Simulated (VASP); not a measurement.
SnO in VASP 6.6.1, single-point calculation

INCAR

```
IBRION = -1
NSW = 0
NBANDS = 17
GGA = PE
SIGMA = 0.8
LCHARG = .FALSE.
LASPH = .TRUE.
LREAL = .FALSE.
ISIF = 2
ENCUT = 520
NELM = 61
PREC = Accurate
EDIFF = 1E-7
LWAVE = .FALSE.
ISMEAR = 1
```

KPOINTS

```
KPOINTS created by Atomic Simulation Environment
0
Gamma
8 8 8
0 0 0
```

POSCAR

```
Sn O
 1.0000000000000000
     3.1034067830000001    0.0000000000000000    0.0000000000000000
     0.0000000000000000    3.1034067830000001    0.0000000000000000
     0.0000000000000000    0.0000000000000000    3.1965089865000000
 Sn  O
   1   1
Cartesian
  0.0000000000000000  0.0000000000000000  0.0000000000000000
  1.5517033914999998  1.5517033914999998  1.5982544932500000
```

The recommended PBE PAW datasets give the neutral cell 20 valence electrons.

Command

```
mpirun -np 1 vasp_std
```

OSZICAR

```
N       E                     dE             d eps       ncg     rms          rms(c)
DAV:   1     0.147737853965E+03    0.14774E+03   -0.10491E+04  2637   0.181E+03
DAV:   2     0.145245924350E+01   -0.14629E+03   -0.13930E+03  2823   0.395E+02
DAV:   3    -0.114972273860E+02   -0.12950E+02   -0.12831E+02  2790   0.103E+02
DAV:   4    -0.117664423067E+02   -0.26921E+00   -0.26903E+00  3026   0.155E+01
DAV:   5    -0.117730593833E+02   -0.66171E-02   -0.66165E-02  3206   0.239E+00    0.812E+00
DAV:   6    -0.101634826508E+02    0.16096E+01   -0.11424E+01  3140   0.425E+01    0.538E+00
DAV:   7    -0.984259540138E+01    0.32089E+00   -0.19773E+00  3139   0.802E+00    0.130E+00
DAV:   8    -0.981314480018E+01    0.29451E-01   -0.17952E-01  3033   0.346E+00    0.254E-01
DAV:   9    -0.981172708034E+01    0.14177E-02   -0.97602E-03  3531   0.950E-01    0.933E-02
DAV:  10    -0.981183426561E+01   -0.10719E-03   -0.75725E-04  3283   0.348E-01    0.352E-02
DAV:  11    -0.981181353816E+01    0.20727E-04   -0.14462E-04  3190   0.157E-01    0.210E-02
DAV:  12    -0.981180762778E+01    0.59104E-05   -0.13836E-05  3010   0.328E-02    0.142E-03
DAV:  13    -0.981180762896E+01   -0.11810E-08   -0.61189E-07  3149   0.637E-03
   1 F= -.98118076E+01 E0= -.98261096E+01  d E =0.429060E-01
```

Standard output (part)

```
POSCAR found type information on POSCAR SnO
 POSCAR found :  2 types and       2 ions
 LDA part: xc-table for (Slater+PW92), standard interpolation
 POSCAR, INCAR and KPOINTS ok, starting setup
 WAVECAR not read
 entering main loop
```

From OUTCAR

```
k-points           NKPTS =     75   k-points in BZ     NKDIM =     75   number of bands    NBANDS=     17

   NELECT =      20.0000    total number of electrons

   dimension x,y,z NGX =    24 NGY =   24 NGZ =   24
   dimension x,y,z NGXF=    48 NGYF=   48 NGZF=   48

  energy-cutoff  :      520.00
  volume of cell :       30.79
      direct lattice vectors                 reciprocal lattice vectors
     3.103406783  0.000000000  0.000000000     0.322226530  0.000000000  0.000000000
     0.000000000  3.103406783  0.000000000     0.000000000  0.322226530  0.000000000
     0.000000000  0.000000000  3.196508987     0.000000000  0.000000000  0.312841292

 k-points in reciprocal lattice and weights: KPOINTS created by Atomic Simulation Env
   0.00000000  0.00000000  0.00000000       0.002
   0.12500000  0.00000000  0.00000000       0.008
   0.25000000  0.00000000  0.00000000       0.008
   0.37500000  0.00000000  0.00000000       0.008
   0.50000000  0.00000000  0.00000000       0.004
   0.12500000  0.12500000  0.00000000       0.008
   0.25000000  0.12500000  0.00000000       0.016
   0.37500000  0.12500000  0.00000000       0.016
   ...

 E-fermi :   8.0603

 k-point     1 :       0.0000    0.0000    0.0000
  band No.  band energies     occupation
      1     -13.7528      2.00000
      2     -13.7116      2.00000
      3     -13.3858      2.00000
      4     -13.3858      2.00000
      5     -13.3789      2.00000
      6      -9.8825      2.00000
      7       0.5118      2.00000
      8       5.3584      2.00002
      9       5.6803      2.00021
     10       5.6803      2.00021
     11      15.5662     -0.00000
     12      15.8187     -0.00000
     13      16.0949     -0.00000
     14      16.0949     -0.00000
     15      16.2699     -0.00000
     16      26.6414      0.00000
     17      27.1811      0.00000

 k-point     2 :       0.1250    0.0000    0.0000
  band No.  band energies     occupation
      1     -13.7310      2.00000
      2     -13.6908      2.00000
      3     -13.4001      2.00000
      4     -13.3926      2.00000
      5     -13.3846      2.00000
      6      -9.7927      2.00000
      7       0.3642      2.00000
      8       5.4674      2.00005
      9       5.6816      2.00022
     10       5.7759      2.00041
     11      13.7012     -0.00000
     12      15.4649     -0.00000
     13      16.0413     -0.00000
     14      16.1142     -0.00000
     15      18.5536     -0.00000
     16      25.6950      0.00000
     17      26.2030      0.00000

 k-point     3 :       0.2500    0.0000    0.0000
  band No.  band energies     occupation
      1     -13.7169      2.00000
      2     -13.6021      2.00000
      3     -13.4343      2.00000
      4     -13.4256      2.00000
      5     -13.3818      2.00000
      6      -9.5618      2.00000
      7      -0.0279      2.00000
      8       5.7444      2.00033
      9       5.8301      2.00058
     10       6.0169      2.00181
     11      11.3977     -0.00000
     12      15.1689     -0.00000
     13      15.8665     -0.00000
     14      16.6949     -0.00000
     15      20.9491     -0.00000
     16      23.1194     -0.00000
     17      25.2534      0.00000

 ...

  Total        0.1741067      0.1741067     -0.5801402      0.0000000      0.0000000      0.0000000
  in kB        9.0609271      9.0609271    -30.1918819      0.0000000      0.0000000      0.0000000
  external PRESSURE =      -4.0233426 kB  Pullay stress =       0.0000000 kB

 POSITION                                       TOTAL-FORCE (eV/Angst)
 -----------------------------------------------------------------------------------
      0.00000      0.00000      0.00000         0.000000      0.000000      0.000000
      1.55170      1.55170      1.59825         0.000000      0.000000      0.000000
 -----------------------------------------------------------------------------------
    total drift:                                0.000000      0.000000     -0.000000

  FREE ENERGIE OF THE ION-ELECTRON SYSTEM (eV)
  ---------------------------------------------------
  free  energy   TOTEN  =        -9.8118076290 eV

  energy  without entropy=       -9.8547135967  energy(sigma->0) =       -9.82610962
```

It converged. Results: gap between bands v and c on the k mesh -0.17 eV (bands overlap: a metal); least direct gap on the k mesh 0.03 eV; pressure -0.4 GPa. Band v is the last that the valence electrons fill when counted band by band, and c is the next.

One setting is odd (smearing far too wide), but here it hardly changes the result.

On sound settings PBE gives a gap of -0.17 eV on its mesh and a pressure of -0.2 GPa for the intended cell. This run's energy (σ→0) differs from it by 0 meV an atom.

The run took about 9.7 s on one core of a shared host (Intel Xeon 6975P-C) and held 0.16 GiB at most.
